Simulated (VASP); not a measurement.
# LiLaO2 (P1) in VASP: single point with r2SCAN

Aim: the single point of LiLaO2 with r2SCAN.

Everything below comes from runs of VASP 6.6.1. Logs are shortened: lines on timing, memory, paths and dates and some standing lists are left out, and cuts for length are marked.

## Step 1: The cell of the first run

The typed cell holds 32 atoms: a = 7.131 Å, b = 7.131 Å, c = 9.206 Å, α = 90.00°, β = 90.00°, γ = 90.00°.

## Step 2: Single point, r2SCAN

File POSCAR:

```
LiLaO2
1.0
    7.1307950000      0.0000000000      0.0000000000
    0.0000000000      7.1307950000      0.0000000000
    0.0000000000      0.0000000000      9.2059610000
Li O La
8 16 8
Direct
    0.0390225774     -0.0351507791     -0.0067796290
    0.0026809072     -0.0176050496      0.4726995911
   -0.0115937984      0.4940582361      0.0352242422
   -0.0322504013      0.4948533789      0.5138495590
    0.5189142305     -0.0021453428      0.0069503879
    0.5416920554     -0.0202796462      0.5056546514
    0.4870919722      0.5162313599     -0.0186941917
    0.4955183819      0.4882973077      0.4739543216
   -0.0021442209      0.0011828976      0.2496390111
    0.2355700872      0.2463514938     -0.0053690212
   -0.0051709522     -0.0107286775      0.7630265868
    0.2589485464      0.2329365800      0.4971590690
   -0.0002162452      0.4928148965      0.2507207015
    0.2546668359      0.7426498728      0.0062955948
    0.0076480953      0.5247329365      0.7490635687
    0.2329703771      0.7252711654      0.4963490504
    0.4988941626      0.0060624376      0.2621212495
    0.7452735635      0.2505497634      0.0002722149
    0.5047849503     -0.0082143716      0.7365693815
    0.7286794810      0.2548488633      0.5008054021
    0.4840353705      0.5013700436      0.2380740044
    0.7619451969      0.7353798560      0.0052967854
    0.5056423583      0.4959362876      0.7441249208
    0.7679519605      0.7585612824      0.4979316119
    0.2493222705      0.2548889710      0.2503685384
    0.2549592297      0.2483727270      0.7498285079
    0.2471770679      0.7547994298      0.2480913182
    0.2520005133      0.7424288596      0.7492687618
    0.7480883969      0.2475604754      0.2476844080
    0.7465581327      0.2528350626      0.7521511334
    0.7518195377      0.7516456440      0.2520112783
    0.7526766651      0.7570636935      0.7499725450
```

File INCAR.step1:

```
PREC = Accurate ; ENCUT = 520
ISMEAR = -1 ; SIGMA = 0.069
LREAL = Auto ; LASPH = True
NELM = 60 ; NBANDS = 126
GGA = PE ; ALGO = Normal
EDIFF = 1E-4 ; LWAVE = True
LCHARG = False
```

File INCAR.step2:

```
PREC = Accurate ; ENCUT = 520
EDIFF = 1E-6 ; ISMEAR = -1
SIGMA = 0.069 ; LREAL = Auto
LASPH = True ; NELM = 60
ALGO = Normal ; ISIF = 2
LWAVE = False ; LCHARG = False
METAGGA = R2SCAN ; LMIXTAU = True
NBANDS = 126 ; ISTART = 1
```

File KPOINTS:

```
regular mesh
0
Gamma
  2 2 2
```

Potentials or basis: VASP PAW PBE potentials, release 64 (Li_sv, O, La).

Run with:

```
> cat potpaw_PBE.64/Li_sv/POTCAR potpaw_PBE.64/O/POTCAR potpaw_PBE.64/La/POTCAR > POTCAR
> cp INCAR.step1 INCAR
> mpirun -np 1 vasp_std > vasp.out
> cp INCAR.step2 INCAR
> mpirun -np 1 vasp_std > vasp.out
```

OUTCAR:

```text
PREC = Accurate
   ENCUT = 520
   EDIFF = 1E-6
   ISMEAR = -1
   LREAL = Auto
   LASPH = True
   NELM = 60
   ISIF = 2
   METAGGA = R2SCAN
   ISTART = 1

 ion  position               nearest neighbor table
   1  0.039  0.965  0.993-  11 2.15  14 2.21  28 3.14
   2  0.003  0.982  0.473-   9 2.06
   3  0.988  0.494  0.035-  13 1.99  29 3.14
   4  0.968  0.495  0.514-  15 2.19
   5  0.519  0.998  0.007-
   6  0.542  0.980  0.506-  19 2.14  24 2.26  17 2.27  32 3.14
   7  0.487  0.516  0.981-  23 2.19
   8  0.496  0.488  0.474-  21 2.18
   9  0.998  0.001  0.250-   2 2.06  31 2.50  27 2.50  29 2.50  25 2.55
  10  0.236  0.246  0.995-  26 2.26  25 2.36
  11  0.995  0.989  0.763-   1 2.15  32 2.40  28 2.55  30 2.58  26 2.62
  12  0.259  0.233  0.497-  25 2.28  26 2.33
  13  1.000  0.493  0.251-   3 1.99  25 2.46  29 2.51  31 2.56  27 2.57
  14  0.255  0.743  0.006-   1 2.21  27 2.23  28 2.37
  15  0.008  0.525  0.749-   4 2.19  28 2.33  32 2.46  26 2.64  30 2.69
  16  0.233  0.725  0.496-  27 2.30  28 2.34
  17  0.499  0.006  0.262-   6 2.27  29 2.48  25 2.52  27 2.54  31 2.56
  18  0.745  0.251  0.000-  29 2.28  30 2.28
  19  0.505  0.992  0.737-   6 2.14  32 2.44  28 2.53  30 2.54  26 2.56
  20  0.729  0.255  0.501-  30 2.32  29 2.33
  21  0.484  0.501  0.238-   8 2.18  25 2.43  27 2.48  29 2.61  31 2.62
  22  0.762  0.735  0.005-  31 2.28  32 2.36
  23  0.506  0.496  0.744-   7 2.19  30 2.44  26 2.51  28 2.52  32 2.56
  24  0.768  0.759  0.498-   6 2.26  31 2.27  32 2.32
  25  0.249  0.255  0.250-  12 2.28  10 2.36  21 2.43  13 2.46  17 2.52   9 2.55  29 3.56  27 3.56
                            27 3.57  29 3.57
  26  0.255  0.248  0.750-  10 2.26  12 2.33  23 2.51  19 2.56  11 2.62  15 2.64  30 3.51  28 3.52
                            28 3.61  30 3.63
  27  0.247  0.755  0.248-  14 2.23  16 2.30  21 2.48   9 2.50  17 2.54  13 2.57  31 3.53  25 3.56
                            25 3.57  31 3.60
  28  0.252  0.742  0.749-  15 2.33  16 2.34  14 2.37  23 2.52  19 2.53  11 2.55   1 3.14  26 3.52
                            32 3.56  32 3.57  26 3.61
  29  0.748  0.248  0.248-  18 2.28  20 2.33  17 2.48   9 2.50  13 2.51  21 2.61   3 3.14  31 3.54
                            25 3.56  25 3.57  31 3.59
  30  0.747  0.253  0.752-  18 2.28  20 2.32  23 2.44  19 2.54  11 2.58  15 2.69  26 3.51  32 3.54
                            32 3.60  26 3.63
  31  0.752  0.752  0.252-  24 2.27  22 2.28   9 2.50  13 2.56  17 2.56  21 2.62  27 3.53  29 3.54
                            29 3.59  27 3.60
  32  0.753  0.757  0.750-  24 2.32  22 2.36  11 2.40  19 2.44  15 2.46  23 2.56   6 3.14  30 3.54
                            28 3.56  28 3.57  30 3.60

  LATTYP: Found a simple tetragonal cell.
 ALAT       =     7.1307950000
 C/A-ratio  =     1.2910146765

  Lattice vectors:

 A1 = (   7.1307950000,   0.0000000000,   0.0000000000)
 A2 = (   0.0000000000,   7.1307950000,   0.0000000000)
 A3 = (   0.0000000000,   0.0000000000,   9.2059610000)

Analysis of symmetry for initial positions (statically):
=====================================================================
 Subroutine PRICEL returns:
 Original cell was already a primitive cell.

 Routine SETGRP: Setting up the symmetry group for a
 simple tetragonal supercell.

 Subroutine GETGRP returns: Found  1 space group operations
 (whereof  1 operations were pure point group operations)
 out of a pool of 16 trial point group operations.

The static configuration has the point symmetry C_1 .

Analysis of symmetry for dynamics (positions and initial velocities):
=====================================================================
 Subroutine PRICEL returns:
 Original cell was already a primitive cell.

 Routine SETGRP: Setting up the symmetry group for a
 simple tetragonal supercell.

 Subroutine GETGRP returns: Found  1 space group operations
 (whereof  1 operations were pure point group operations)
 out of a pool of 16 trial point group operations.

The dynamic configuration has the point symmetry C_1 .

 Subroutine INISYM returns: Found  1 space group operations
 (whereof  1 operations are pure point group operations),
 and found     1 'primitive' translations

----------------------------------------------------------------------------------------

                                     Primitive cell

  volume of cell :     468.1069

  direct lattice vectors                    reciprocal lattice vectors
[... 77 lines left out ...]

 KPOINTS: regular mesh

Automatic generation of k-mesh.
 Grid dimensions read from file:
 generate k-points for:    2    2    2

 Generating k-lattice:

  Cartesian coordinates                     Fractional coordinates (reciprocal lattice)
     0.070118409  0.000000000  0.000000000     0.500000000  0.000000000  0.000000000
     0.000000000  0.070118409  0.000000000     0.000000000  0.500000000  0.000000000
     0.000000000  0.000000000  0.054312635     0.000000000  0.000000000  0.500000000

  Length of vectors
     0.070118409  0.070118409  0.054312635

  Shift w.r.t. Gamma in fractional coordinates (k-lattice)
     0.000000000  0.000000000  0.000000000

 Subroutine IBZKPT returns following result:
 ===========================================

 Found      8 irreducible k-points:

 Following reciprocal coordinates:
            Coordinates               Weight
  0.000000  0.000000  0.000000      1.000000
  0.500000  0.000000  0.000000      1.000000
  0.000000  0.500000  0.000000      1.000000
  0.500000  0.500000  0.000000      1.000000
  0.000000  0.000000  0.500000      1.000000
  0.500000  0.000000  0.500000      1.000000
  0.000000  0.500000  0.500000      1.000000
  0.500000  0.500000  0.500000      1.000000
   k-points           NKPTS =      8   k-points in BZ     NKDIM =      8   number of bands    NBANDS=    126
   number of dos      NEDOS =    301   number of ions     NIONS =     32
   total plane-waves  NPLWV = 204120
   dimension x,y,z NGX =    54 NGY =   54 NGZ =   70
   dimension x,y,z NGXF=   108 NGYF=  108 NGZF=  140
   ions per type =               8  16   8
   NGX,Y,Z   is equivalent  to a cutoff of  12.59, 12.59, 12.64 a.u.
   NGXF,Y,Z  is equivalent  to a cutoff of  25.18, 25.18, 25.28 a.u.
 SYSTEM =  unknown system
   PREC   = accura    normal or accurate (medium, high low for compatibility)
   ISTART =      1    job   : 0-new  1-cont  2-samecut
   ICHARG =      0    charge: 1-file 2-atom 10-const
   ISPIN  =      1    spin polarized calculation?
   LNONCOLLINEAR =      F non collinear calculations
   LSORBIT =      F    spin-orbit coupling
   LASPH  =      T    aspherical Exc in radial PAW
   ENCUT  =  520.0 eV  38.22 Ry    6.18 a.u.  13.26 13.26 17.12*2*pi/ulx,y,z
   NELM   =     60;   NELMIN=  2; NELMDL=  0     # of ELM steps
   EDIFF  = 0.1E-05   stopping-criterion for ELM
   LREAL  =      T    real-space projection
   EDIFFG = 0.1E-04   stopping-criterion for IOM
   NSW    =      0    number of steps for IOM
   IBRION =     -1    ionic relax: 0-MD 1-quasi-New 2-CG
   NFREE  =      0    steps in history (QN), initial steepest desc. (CG)
   ISIF   =      2    stress and relaxation
   ISYM   =      2    0-nonsym 1-usesym 2-fastsym
   POTIM  = 0.5000    time-step for ionic-motion
   TEBEG  =    0.0;   TEEND  =   0.0 temperature during run
   PSTRESS=    0.0 pullay stress
   NELECT =     208.0000    total number of electrons
   NUPDOWN=      -1.0000    fix difference up-down
   EMIN   =  10.00;   EMAX   =-10.00  energy-range for DOS
   EFERMI =   0.00;   METHOD = LEGACY
   ISMEAR =    -1;   SIGMA  =   0.07  broadening in eV -4-tet -1-fermi 0-gaus
   EFERMI_NEDOS =   21; number of points for ismear=-14 and -15
   IALGO  =     38    algorithm
   IMIX   =      4    mixing-type and parameters
     AMIX     =   0.40;   BMIX     =  1.00
     AMIX_MAG =   1.60;   BMIX_MAG =  1.00
  volume/ion in A,a.u.               =      14.63        98.72
  Fermi-wavevector in a.u.,A,eV,Ry     =   1.249245  2.360731 21.233428  1.560613
  Thomas-Fermi vector in A             =   2.383294
   LORBIT       =      0    0 simple, 1 ext, 2 COOP (PROOUT), +10 PAW based schemes
   METAGGA = R2SCAN    functional components
   LHFCALC =     F    Hartree Fock is set to
   AEXX    =    0.0000 exact exchange contribution
   IVDW    =     0    specifies the selected vdW correction
   LEPSILON=     F    determine dielectric tensor
   LRPA    =     F    only Hartree local field effects (RPA)
 non-spin polarized calculation
  energy-cutoff  :      520.00
  volume of cell :      468.11
 maximum number of plane-waves:     12683
 NGX is ok and might be reduce to    54
   NGX = 27   NGY = 27   NGZ = 35

 number of electron     207.9999999 magnetization

 Free energy of the ion-electron system (eV)
  ---------------------------------------------------
  ext. energy  EPLUGINS =         0.00000000
  ---------------------------------------------------
  free energy    TOTEN  =      -444.26497508 eV

  energy without entropy =     -444.26496890  energy(sigma->0) =     -444.26497199

 E-fermi :   5.7146     XC(G=0): -10.3875

 val. band max:        4.8238993078   @ k =   0.0000   0.0000   0.0000
 cond. band min:       6.5307393154   @ k =   0.0000   0.0000   0.0000
 fundamental gap:      1.7068400076
 Fermi energy:         5.7146235898

 k-point     1 :       0.0000    0.0000    0.0000
  band No.  band energies     occupation
      1     -42.2520      2.00000
      2     -41.7008      2.00000
      3     -41.6692      2.00000
      4     -41.6454      2.00000
      5     -41.5613      2.00000
      6     -41.4697      2.00000
[... 941 lines left out ...]
    115       9.3228      0.00000
    116       9.3573      0.00000
 [bands above 116 left out]

------------------------ aborting loop because EDIFF is reached ----------------------------------------

  FORCE on cell =-STRESS in cart. coord.  units (eV):
  Direction    XX          YY          ZZ          XY          YZ          ZX
  --------------------------------------------------------------------------------------
  -------------------------------------------------------------------------------------
  Total       -1.0939684     -1.7438205     -3.7013867      0.1454685      0.2050426     -0.3686802
  in kB       -3.7442972     -5.9685292    -12.6686402      0.4978911      0.7017939     -1.2618723
  external PRESSURE =      -7.4604889 kB  Pullay stress =       0.0000000 kB

 VOLUME and BASIS-vectors are now :
 -----------------------------------------------------------------------------
  energy-cutoff  :      520.00
  volume of cell :      468.11
      direct lattice vectors                 reciprocal lattice vectors
     7.130795000  0.000000000  0.000000000     0.140236818  0.000000000  0.000000000
     0.000000000  7.130795000  0.000000000     0.000000000  0.140236818  0.000000000
     0.000000000  0.000000000  9.205961000     0.000000000  0.000000000  0.108625270

 POSITION                                       TOTAL-FORCE (eV/Angst)
 -----------------------------------------------------------------------------------
      0.27826      6.88014      9.14355        -0.191491      0.317438     -0.048349
      0.01912      7.00526      4.35165         0.182603     -0.129417      0.460452
      7.04812      3.52303      0.32427        -0.065908      0.069873     -0.767163
      6.90082      3.52870      4.73048         0.396494      0.469058     -0.264560
      3.70027      7.11550      0.06398        -0.052292      0.105053     -0.013893
      3.86270      6.98619      4.65504        -0.248168      0.511525     -0.161842
[... 24 lines left out ...]
      5.36107      5.35983      2.32001        -0.364358     -0.318122     -0.477366
      5.36718      5.39847      6.90422         0.305619     -0.439176      0.412480
 -----------------------------------------------------------------------------------
    total drift:                               -0.015374      0.066659     -0.041990

  FREE ENERGIE OF THE ION-ELECTRON SYSTEM (eV)
  ---------------------------------------------------
  free  energy   TOTEN  =      -444.2649750758 eV

  energy  without entropy=     -444.2649688962  energy(sigma->0) =     -444.26497199
```

Run time: 2.7 h. Hardware: 1 thread of Oxide Virtual Turin-like, shared host; peak memory 0.71 GiB.

Results:

| Property | Result |
| --- | --- |
| Free energy | -444.2650 eV |
| Largest force | 1.404 eV/Å |
| Band gap on the k mesh | 1.71 eV |

Forces on the atoms (eV/Å):
```
Li  -0.191  0.317 -0.048
Li   0.183 -0.129  0.460
Li  -0.066  0.070 -0.767
Li   0.396  0.469 -0.265
Li  -0.052  0.105 -0.014
Li  -0.248  0.512 -0.162
Li   0.110 -0.052  0.611
Li  -0.250 -0.266  0.499
O   -0.194 -0.154  0.199
O    0.154 -0.238  0.136
O    0.442  0.293  0.032
O   -0.429  0.079  0.289
O   -0.446  0.177 -0.248
O    0.081  0.210 -0.843
O   -0.543 -1.220 -0.433
O    0.194  0.043  0.150
O    0.472 -0.522 -0.599
O   -0.484 -0.087 -0.042
O    0.106  0.440  0.390
O    0.309  0.299 -0.102
O    0.683  0.080  0.644
O   -0.162  0.111 -0.089
O   -0.260  0.050  0.611
O   -0.175  0.152 -0.023
La   0.099 -0.170  0.155
La  -0.502 -0.225 -0.685
La   0.377 -0.101  1.040
La  -0.119  0.385 -0.910
La  -0.102  0.132  0.013
La   0.675 -0.002  0.063
La  -0.364 -0.318 -0.477
La   0.306 -0.439  0.412
```

Levels at points of the mesh, in eV from the valence-band top:
```csv
k point,band 100,band 101,band 102,band 103,band 104,band 105,band 106,band 107,band 108,band 109
"(0.00, 0.00, 0.00)",-0.77,-0.31,-0.22,-0.09,0.00,1.71,1.87,3.53,3.56,3.90
"(0.50, 0.00, 0.00)",-0.80,-0.31,-0.22,-0.09,0.00,3.00,3.10,3.28,3.34,4.06
"(0.00, 0.50, 0.00)",-0.92,-0.30,-0.23,-0.09,0.00,2.95,3.06,3.28,3.43,4.14
"(0.50, 0.50, 0.00)",-1.09,-0.30,-0.23,-0.09,0.00,3.94,3.95,3.97,4.03,4.07
"(0.00, 0.00, 0.50)",-1.14,-1.11,-1.10,-1.02,-0.81,1.77,1.80,4.10,4.25,4.28
"(0.50, 0.00, 0.50)",-1.28,-1.20,-1.16,-1.11,-0.83,3.04,3.10,3.26,3.31,4.43
"(0.00, 0.50, 0.50)",-1.23,-1.15,-1.15,-1.04,-1.01,2.96,3.07,3.26,3.41,4.43
"(0.50, 0.50, 0.50)",-1.26,-1.19,-1.17,-1.14,-1.07,3.96,3.97,3.99,4.04,4.04
```

Caveat: the k points lie up to 0.44 Å⁻¹ apart; the cutoff is under 1.25 times the usual one of these potentials, so pressure, stress and relaxed cells hold a basis-set (Pulay) error; the atoms stand as in a frame of molecular dynamics; the PAW data sets were made with another functional, which shifts forces and pressure a little; spin-orbit coupling is left out, which moves the levels of the heavy elements. A k mesh can miss the band edges.
